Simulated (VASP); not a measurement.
# Native point defects of WS2 (Tungstenite)

Which native defect is cheapest in WS2 (Tungstenite), and how does that change with the growth condition? The start is a cell from a database of measured crystal structures.

Method: LDA, no spin polarisation; plane waves and PAW (W, S), in the first sound run; inputs show where later runs differ, in VASP 6.6.1.

The database entry behind the starting cell differs from later determinations by our own check (an axis about 1.4 % long against later determinations), so it need not match the best structure at ambient conditions.

## (1) The host crystal

Symmetry: P6_3/mmc, No. 194, hexagonal system. Conventional cell: a = 3.180 Å, b = 3.180 Å, c = 12.500 Å, α = 90.00°, β = 90.00°, γ = 120.00°. Nearest to W lie 6 S at 2.41 Å. Nearest to S lie 3 W at 2.41 Å. Farther neighbours and most contacts between anions are not listed.

## (2) The host at zero pressure

First cell and atoms are relaxed at a raised cutoff, so that later runs start from this functional's own cell.

Contents of INCAR:

```
SYSTEM = WS2
PREC = Accurate
ENCUT = 350
EDIFF = 1E-06
NELM = 120
ISMEAR = 0
SIGMA = 0.05
LREAL = .FALSE.
ALGO = Normal
GGA = CA
NBANDS = 24
LASPH = .TRUE.
LORBIT = 11
LWAVE = .FALSE.
LCHARG = .FALSE.
KPAR = 8
IBRION = 2
NSW = 40
ISIF = 3
EDIFFG = -0.02
POTIM = 0.4
```

Contents of POSCAR:

```
WS2
1.0
    3.1800000000      0.0000000000      0.0000000000
   -1.5900000000      2.7539607840      0.0000000000
    0.0000000000      0.0000000000     12.5000000000
W S
2 4
Direct
    0.6666666667      0.3333333333      0.7500000000
    0.3333333333      0.6666666667      0.2500000000
    0.6666666667      0.3333333333      0.3750000000
    0.3333333333      0.6666666667      0.8750000000
    0.6666666667      0.3333333333      0.1250000000
    0.3333333333      0.6666666667      0.6250000000
```

Contents of KPOINTS:

```
Automatic mesh
0
Gamma
7 7 2
0 0 0
```

The projector-augmented-wave data sets are W and S (LDA family, release 64).

Launch:

```console
mpirun -np 8 vasp_std
```

The program printed:

```text
[banner, memory and clock lines left out]
running    8 mpi-ranks, on    1 nodes
 distrk:  each k-point on    1 cores,    8 groups
 distr:  one band on    1 cores,    1 groups

 POSCAR found type information on POSCAR W S
 POSCAR found :  2 types and       6 ions
|                                                                             |
|           W    W    AA    RRRRR   N    N  II  N    N   GGGG   !!!           |
|           W    W   A  A   R    R  NN   N  II  NN   N  G    G  !!!           |
|           W    W  A    A  R    R  N N  N  II  N N  N  G       !!!           |
|           W WW W  AAAAAA  RRRRR   N  N N  II  N  N N  G  GGG   !            |
|           WW  WW  A    A  R   R   N   NN  II  N   NN  G    G                |
|           W    W  A    A  R    R  N    N  II  N    N   GGGG   !!!           |
|                                                                             |
|     For optimal performance we recommend to set                             |
|       NCORE = 2 up to number-of-cores-per-socket                            |
|     NCORE specifies how many cores store one orbital (NPAR=cpu/NCORE).      |
|     This setting can greatly improve the performance of VASP for DFT.       |
|     The default, NCORE=1 might be grossly inefficient on modern             |
|     multi-core architectures or massively parallel machines. Do your        |
|     Unfortunately you need to use the default for GW and RPA                |
|     calculations (for HF NCORE is supported but not extensively tested      |
|     yet).                                                                   |
|                                                                             |

 LDA part: xc-table for (Slater(with rela. corr.)+CA(PZ))
 , standard interpolation
 POSCAR, INCAR and KPOINTS ok, starting setup
 FFT: planning ... GRIDC
 FFT: planning ... GRID_SOFT
 FFT: planning ... GRID
 WAVECAR not read
 entering main loop
       N       E                     dE             d eps       ncg     rms          rms(c)
DAV:   1     0.129859760203E+03    0.12986E+03   -0.12981E+04   768   0.965E+02
DAV:   2    -0.453940017079E+02   -0.17525E+03   -0.16943E+03  1056   0.221E+02
DAV:   3    -0.552721478212E+02   -0.98781E+01   -0.98181E+01  1016   0.560E+01
DAV:   4    -0.554626209184E+02   -0.19047E+00   -0.19009E+00  1040   0.816E+00
DAV:   5    -0.554667952404E+02   -0.41743E-02   -0.41716E-02  1032   0.109E+00    0.395E+01
DAV:   6    -0.530587956483E+02    0.24080E+01   -0.11191E+01  1088   0.157E+01    0.176E+01
DAV:   7    -0.527597056411E+02    0.29909E+00   -0.36714E+00  1016   0.105E+01    0.865E+00
DAV:   8    -0.525982401784E+02    0.16147E+00   -0.51024E-01  1080   0.428E+00    0.131E+00
DAV:   9    -0.525943255996E+02    0.39146E-02   -0.64486E-02  1048   0.138E+00    0.428E-01
DAV:  10    -0.525927919410E+02    0.15337E-02   -0.11328E-02  1120   0.573E-01    0.339E-01
DAV:  11    -0.525927105474E+02    0.81394E-04   -0.19090E-03  1048   0.246E-01    0.887E-02
DAV:  12    -0.525926229890E+02    0.87558E-04   -0.38444E-04  1120   0.117E-01    0.371E-02
DAV:  13    -0.525926230039E+02   -0.14882E-07   -0.34712E-05  1000   0.313E-02    0.555E-03
DAV:  14    -0.525926227853E+02    0.21860E-06   -0.23048E-06   872   0.794E-03
   1 F= -.52592623E+02 E0= -.52592623E+02  d E =-.525926E+02
 curvature:   0.00 expect dE= 0.000E+00 dE for cont linesearch  0.000E+00
 trial: gam= 0.00000 g(F)=  0.214E-01 g(S)=  0.334E+00 ort = 0.000E+00 (trialstep = 0.100E+01)
 search vector abs. value=  0.356E+00
 bond charge predicted
       N       E                     dE             d eps       ncg     rms          rms(c)
DAV:   1    -0.530023325927E+02   -0.40971E+00   -0.17240E+01   792   0.238E+01    0.936E+00
DAV:   2    -0.526138940431E+02    0.38844E+00   -0.85373E-01   840   0.527E+00    0.590E+00
DAV:   3    -0.524883164737E+02    0.12558E+00   -0.34457E-01   864   0.281E+00    0.112E+00
DAV:   4    -0.524851501939E+02    0.31663E-02   -0.10476E-02   944   0.629E-01    0.854E-01
DAV:   5    -0.524846546433E+02    0.49555E-03   -0.27054E-03   936   0.285E-01    0.356E-01
DAV:   6    -0.524841864049E+02    0.46824E-03   -0.20032E-03   928   0.224E-01    0.112E-01
DAV:   7    -0.524841715813E+02    0.14824E-04   -0.16680E-04   968   0.794E-02    0.472E-02
DAV:   8    -0.524841727267E+02   -0.11454E-05   -0.11668E-05  1024   0.192E-02    0.532E-02
DAV:   9    -0.524841770693E+02   -0.43426E-05   -0.13165E-05   968   0.171E-02    0.470E-02
DAV:  10    -0.524841830847E+02   -0.60154E-05   -0.69814E-06   952   0.133E-02    0.679E-02
DAV:  11    -0.524841845323E+02   -0.14476E-05   -0.48480E-07   496   0.420E-03    0.752E-02
DAV:  12    -0.524841883298E+02   -0.37974E-05   -0.11123E-06   520   0.498E-03    0.852E-02
DAV:  13    -0.524841886014E+02   -0.27164E-06   -0.15035E-07   472   0.230E-03
   2 F= -.52484189E+02 E0= -.52484189E+02  d E =0.108434E+00
[... from here on, the cycles between the ionic steps are left out ...]
   3 F= -.52665305E+02 E0= -.52665305E+02  d E =-.726820E-01
   4 F= -.52677607E+02 E0= -.52677607E+02  d E =-.123019E-01
   5 F= -.52677733E+02 E0= -.52677733E+02  d E =-.124284E-01
   6 F= -.52678950E+02 E0= -.52678950E+02  d E =-.121667E-02
   7 F= -.52681822E+02 E0= -.52681822E+02  d E =-.408850E-02
   8 F= -.52683660E+02 E0= -.52683660E+02  d E =-.592680E-02
   9 F= -.52683881E+02 E0= -.52683881E+02  d E =-.221253E-03
  10 F= -.52684509E+02 E0= -.52684509E+02  d E =-.849320E-03
  11 F= -.52685594E+02 E0= -.52685594E+02  d E =-.193352E-02
  12 F= -.52687118E+02 E0= -.52687118E+02  d E =-.345838E-02
  13 F= -.52687432E+02 E0= -.52687432E+02  d E =-.377220E-02
  14 F= -.52687751E+02 E0= -.52687751E+02  d E =-.409136E-02
  15 F= -.52687995E+02 E0= -.52687995E+02  d E =-.243609E-03
 ZBRENT: can't locate minimum, use default step
 trial-energy change:   -0.000244  1 .order   -0.000247   -0.000271   -0.000223
 step:   0.4211(harm=  0.6037)  dis= 0.00361  next Energy=   -52.688527 (dE=-0.776E-03)
 bond charge predicted
       N       E                     dE             d eps       ncg     rms          rms(c)
DAV:   1    -0.526895319412E+02   -0.15370E-02   -0.90423E-02   784   0.143E+00    0.318E-01
DAV:   2    -0.526886960476E+02    0.83589E-03   -0.45495E-03   784   0.413E-01    0.175E-01
DAV:   3    -0.526884852583E+02    0.21079E-03   -0.29027E-04   960   0.869E-02    0.102E-01
DAV:   4    -0.526883876003E+02    0.97658E-04   -0.32105E-04   800   0.781E-02    0.266E-02
DAV:   5    -0.526883884473E+02   -0.84694E-06   -0.18476E-05   968   0.250E-02    0.122E-02
DAV:   6    -0.526883872587E+02    0.11885E-05   -0.41692E-06   808   0.109E-02    0.695E-03
DAV:   7    -0.526883867155E+02    0.54319E-06   -0.27623E-06   616   0.931E-03
  16 F= -.52688387E+02 E0= -.52688387E+02  d E =-.635368E-03
 curvature:  -1.69 expect dE=-0.204E-03 dE for cont linesearch -0.216E-04
 trial: gam=-0.12506 g(F)=  0.831E-06 g(S)=  0.120E-03 ort = 0.461E-03 (trialstep = 0.168E+00)
 search vector abs. value=  0.266E-03
 reached required accuracy - stopping structural energy minimisation
```

It took 23 s on 8 MPI ranks of Intel Xeon 6975P-C (Granite Rapids), shared host; peak memory 1.5 GiB; 2.8 min of CPU time.

Lines that name or quote the potential files are left out of all logs, and their timing lines are given in words.

From OUTCAR (step 2):

```text
ion  position               nearest neighbor table
   1  0.667  0.333  0.750-   4 2.41   6 2.41   4 2.41   6 2.41   4 2.41   6 2.41
   2  0.333  0.667  0.250-   3 2.41   5 2.41   3 2.41   5 2.41   3 2.41   5 2.41
   3  0.667  0.333  0.375-   2 2.41   2 2.41   2 2.41
   4  0.333  0.667  0.875-   1 2.41   1 2.41   1 2.41
   5  0.667  0.333  0.125-   2 2.41   2 2.41   2 2.41
   6  0.333  0.667  0.625-   1 2.41   1 2.41   1 2.41

  LATTYP: Found a hexagonal cell.
 ALAT       =     3.1800000000
 C/A-ratio  =     3.9308176101

 Subroutine GETGRP returns: Found 24 space group operations
 (whereof 12 operations were pure point group operations)

The static configuration has the point symmetry D_3d.
 The point group associated with its full space group is D_6h.

 Found     16 irreducible k-points:

   k-points           NKPTS =     16   k-points in BZ     NKDIM =     16   number of bands    NBANDS=     24

   dimension x,y,z NGX =    20 NGY =   20 NGZ =   80
   dimension x,y,z NGXF=    40 NGYF=   40 NGZF=  160

   ENCUT  =  350.0 eV  25.72 Ry    5.07 a.u.   4.85  4.85 19.07*2*pi/ulx,y,z

   NELECT =      36.0000    total number of electrons

 k-points in reciprocal lattice and weights: Automatic mesh
   0.00000000  0.00000000  0.00000000       0.010
   0.14285714  0.00000000  0.00000000       0.061
   0.28571429  0.00000000  0.00000000       0.061
   0.42857143  0.00000000  0.00000000       0.061
   0.14285714  0.14285714  0.00000000       0.061
   0.28571429  0.14285714  0.00000000       0.122
   0.42857143  0.14285714  0.00000000       0.061
   0.28571429  0.28571429  0.00000000       0.061
   0.00000000  0.00000000  0.50000000       0.010
[...]
0.42857143  0.14285714  0.50000000       0.061
   0.28571429  0.28571429  0.50000000       0.061

 average (electrostatic) potential at core
       1 -39.8041       2 -39.8041       3 -85.7920       4 -85.7920       5 -85.7920
       6 -85.7920

 E-fermi :   6.9969

 k-point     1 :       0.0000    0.0000    0.0000
  band No.  band energies     occupation
    ...
     14       4.5181      2.00000
     15       4.5181      2.00000
     16       5.3152      2.00000
     17       5.3232      2.00000
     18       6.7357      2.00000
     19       9.0800      0.00000
     20       9.0800      0.00000
     21       9.0930      0.00000
     22       9.0930      0.00000
     23       9.1454      0.00000
    ...

 k-point     2 :       0.1429    0.0000    0.0000
  band No.  band energies     occupation
    ...
     14       4.0218      2.00000
     15       4.4479      2.00000
     16       5.3469      2.00000
     17       5.4354      2.00000
     18       6.0516      2.00000
     19       8.4659      0.00000
     20       8.8279      0.00000
     21       8.8883      0.00000
     22       9.0201      0.00000
     23       9.1106      0.00000
    ...

 k-point     3 :       0.2857    0.0000    0.0000
  band No.  band energies     occupation
    ...
     14       4.2542      2.00000
     15       4.3658      2.00000
     16       4.6794      2.00000
     17       4.7352      2.00000
     18       4.9909      2.00000
     19       8.0768      0.00000
     20       8.5669      0.00000
     21       8.8162      0.00000
     22       9.1002      0.00000
     23       9.2930      0.00000
    ...

  Total        0.0964350      0.0964350      0.0040310     -0.0000000      0.0000000     -0.0000000
  in kB        1.5077306      1.5077306      0.0630231     -0.0000000      0.0000000     -0.0000000
  external PRESSURE =       1.0261614 kB  Pullay stress =       0.0000000 kB

  energy-cutoff  :      350.00
  volume of cell :      102.48
      direct lattice vectors                 reciprocal lattice vectors
     3.122875913 -0.000000000 -0.000000000     0.320217654  0.184877749 -0.000000000
    -1.561437957  2.704489874  0.000000000     0.000000000  0.369755498 -0.000000000
     0.000000000  0.000000000 12.133367804     0.000000000 -0.000000000  0.082417348

 POSITION                                       TOTAL-FORCE (eV/Angst)
 -----------------------------------------------------------------------------------
      1.56144      0.90150      9.10003        -0.000000     -0.000000      0.000000
     -0.00000      1.80299      3.03334        -0.000000     -0.000000      0.000000
      1.56144      0.90150      4.59677        -0.000000     -0.000000     -0.002321
     -0.00000      1.80299     10.66346         0.000000     -0.000000     -0.002321
      1.56144      0.90150      1.46991         0.000000      0.000000      0.002321
     -0.00000      1.80299      7.53660        -0.000000      0.000000      0.002321
 -----------------------------------------------------------------------------------
    total drift:                               -0.000000      0.000000     -0.000000

  FREE ENERGIE OF THE ION-ELECTRON SYSTEM (eV)
  ---------------------------------------------------
  free  energy   TOTEN  =       -52.6883867155 eV

  energy  without entropy=      -52.6883867155  energy(sigma->0) =      -52.68838672

 reached required accuracy - stopping structural energy minimisation

 total charge
# of ion       s       p       d       tot
------------------------------------------
    1        0.580   0.742   4.364   5.686
    2        0.580   0.742   4.364   5.686
    3        1.359   2.360   0.000   3.719
    4        1.359   2.360   0.000   3.719
    5        1.359   2.360   0.000   3.719
    6        1.359   2.360   0.000   3.719
--------------------------------------------------
tot          6.596  10.923   8.728  26.246

[... 3 further parts left out ...]
```

This run has no spin polarisation, so a moment on W, if there is one, isn't seen. The gap is read on the k-mesh alone, so it is an upper bound where the band edges lie off the mesh. The data set W keeps the semicore shell frozen, which is cheaper and a little less accurate. The run keeps the 24 symmetry operations of its start, so it cannot find a distortion of lower symmetry.

Relaxation path:

```tsv
step	energy less that of the first step (eV)	largest force (eV/Å)	pressure (GPa)	volume (Å³)
1	0.0000	0.3727	-6.02	109.47
2	0.1084	1.4458	10.85	101.01
3	-0.0727	0.2823	-0.21	106.06
4	-0.0850	0.0795	-0.17	105.38
5	-0.0851	0.0569	-0.17	105.30
6	-0.0863	0.0687	-0.05	105.06
7	-0.0892	0.1050	0.40	104.33
8	-0.0910	0.1785	1.32	102.89
9	-0.0913	0.1743	1.30	102.86
10	-0.0919	0.1621	1.24	102.79
11	-0.0930	0.1375	1.11	102.64
12	-0.0945	0.0892	0.85	102.35
13	-0.0948	0.0066	0.35	101.76
14	-0.0951	0.0343	0.56	102.01
15	-0.0954	0.0255	0.46	102.13
16	-0.0958	0.0023	0.10	102.48
```

```tsv
conventional cell, symmetrised	before	after	change
a (Å)	3.180	3.123	-1.8 %
b (Å)	3.180	3.123	-1.8 %
c (Å)	12.500	12.133	-2.9 %
volume (Å³/atom)	18.24	17.08	-6.4 %
```

The atoms that moved most (Å, as changes of fractional coordinates times the final cell):

```tsv
atom	dx	dy	dz	length
S3	0.000	0.000	0.047	0.047
S5	0.000	0.000	-0.047	0.047
S6	0.000	0.000	-0.047	0.047
S4	0.000	0.000	0.047	0.047
```

Final coordinates:

```cif
data_structure
_symmetry_space_group_name_H-M 'P 1'
_symmetry_Int_Tables_number 1
_cell_length_a 3.1229
_cell_length_b 3.1229
_cell_length_c 12.1334
_cell_angle_alpha 90.000
_cell_angle_beta 90.000
_cell_angle_gamma 120.000
_cell_volume 102.48
loop_
_atom_site_label
_atom_site_type_symbol
_atom_site_fract_x
_atom_site_fract_y
_atom_site_fract_z
_atom_site_occupancy
W1 W 0.66667 0.33333 0.75000 1
W2 W 0.33333 0.66667 0.25000 1
S3 S 0.66667 0.33333 0.37885 1
S4 S 0.33333 0.66667 0.87885 1
S5 S 0.66667 0.33333 0.12115 1
S6 S 0.33333 0.66667 0.62115 1
```

Numbers from this step:

| Item | Value |
| --- | --- |
| electronic cycles | 122 |
| electrons | 36 |
| free energy (TOTEN) | -52.6884 eV |
| Fermi energy | 6.997 eV |
| labelled metallic, from the levels on this mesh | no |
| gap on the k-mesh | 0.9719 eV |
| least direct gap on the k-mesh | 2.344 eV |

The run ended after 16 ionic steps, 0.096 eV below its first step, once forces and stress met EDIFFG = -0.02.

(Part 1 of 17 ends here.)

[Lines on the potential files, build, host, timing and source positions are cut from VASP's logs without a mark.]

[Logs are printed without paths, hosts, clocks, repeated set-up lines and the standing remarks that a program may print on its own settings, such as how far it seeks lower states.]

[Hosts, paths, dates, database ids (printed as entryN), source tags and the programs' standing remarks are cut or masked in the printed files.]

[In band tables of VASP the shares of atoms and orbitals are scaled to a sum of 1 inside the atoms' spheres.]

[Runs that stopped without an error message from VASP are left out.]
